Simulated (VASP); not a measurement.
The cell holds one Bi$_{2}$Te$_{3}$ (tetradymite) bilayer, with vacuum along c. Ionisation potential and electron affinity count from the cell's own band edges, surface states included.

Given:

```xyz
10
Lattice="4.3719 0.0000 0.0000 -2.1860 3.7862 0.0000 0.0000 0.0000 33.7298" Properties=species:S:1:pos:R:3 pbc="T T T"
Bi     0.0000     2.5241     9.7397
Bi     4.3719     0.0000    19.9220
Bi     2.1860     3.7862    13.8078
Bi     2.1860     1.2621    23.9902
Te     4.3719     0.0000     8.0086
Te     2.1860     1.2621    11.7775
Te     0.0000     2.5241    15.5504
Te     2.1860     1.2621    18.1794
Te     0.0000     2.5241    21.9524
Te     2.1860     3.7862    25.7212
```

Method: PBE GGA with D3 dispersion (Becke-Johnson damping), VASP's PBE PAW potentials (set 64) (plane waves; VASP). Run with 400 eV cut-off, 12×12×1 Γ-centred mesh, Gaussian smearing of 0.050 eV, potentials Bi_d Te.

Unless said otherwise, spin-orbit coupling is left out, though it shifts the bands of the heavy elements here.

energy to cut it from the bulk, per area: 28.6 meV/Å²
ionisation potential: 5.02 eV
electron affinity: 4.45 eV
band gap (on the k-mesh): 0.58 eV

The cell is a sheet with vacuum, built from Bi2Te3 (tetradymite).
